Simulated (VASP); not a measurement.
VASP runs on MnAs (NiAs type) share one base input (PBE GGA, plane waves, VASP's PBE PAW potentials (set 64)) and change the settings named in each case.

File KPOINTS:
```
Automatic mesh
0
Gamma
9 9 5
0 0 0
```

**POSCAR**
```
MnAs
1
    1.9072440000    -3.1406900000     0.0000000000
    1.9072440000     3.1406900000     0.0000000000
    0.0000000000     0.0000000000     5.7573900000
Mn As
2 2
Direct
  0.0000000000   0.0000000000   0.5000000000
  0.0000000000   0.0000000000   0.0000000000
  0.3333330000   0.6666670000   0.2500000000
  0.6932610000   0.3599270000   0.7500000000
```

### INCAR
```
SYSTEM = MnAs
PREC = Accurate
ENCUT = 400
EDIFF = 1E-6
NELM = 100
ALGO = Normal
LREAL = .FALSE.
LASPH = .TRUE.
ISMEAR = 1
SIGMA = 0.1
GGA = PE
LMAXMIX = 4
ISPIN = 2
MAGMOM = 3.6 3.6 0.0 0.0
LORBIT = 10
LWAVE = .FALSE.
LCHARG = .FALSE.
ISIF = 2
```

POTCAR, in this order: Mn_pv As (PBE.64 set). Program: vasp_std.

| change | E(σ→0) (eV/atom) | plane waves |
|---|---|---|
| base run | -7.0329 | 1270 |
| PREC = Low | -7.0337 | 1270 |
| PREC = Normal | -7.0331 | 1270 |
| PREC = Single | -7.0333 | 1270 |
| ADDGRID = .TRUE. | -7.0329 | 1270 |
| LASPH = .FALSE. | -7.0300 | 1270 |
| LREAL = Auto | -7.0333 | 1270 |
 The moments were started parallel, and other spin orders were not tried in this run.

Left out are runs that ran out of time, are held back, or changed the cell or the kind of run, fixed moments of cells without a moment, rows past the twelfth, gaps on odd meshes, pressures of charged cells and columns that move by less than the noise.

The compound is MnAs in the NiAs type structure. The cell was not relaxed at this level, it is distorted from the ideal structure.
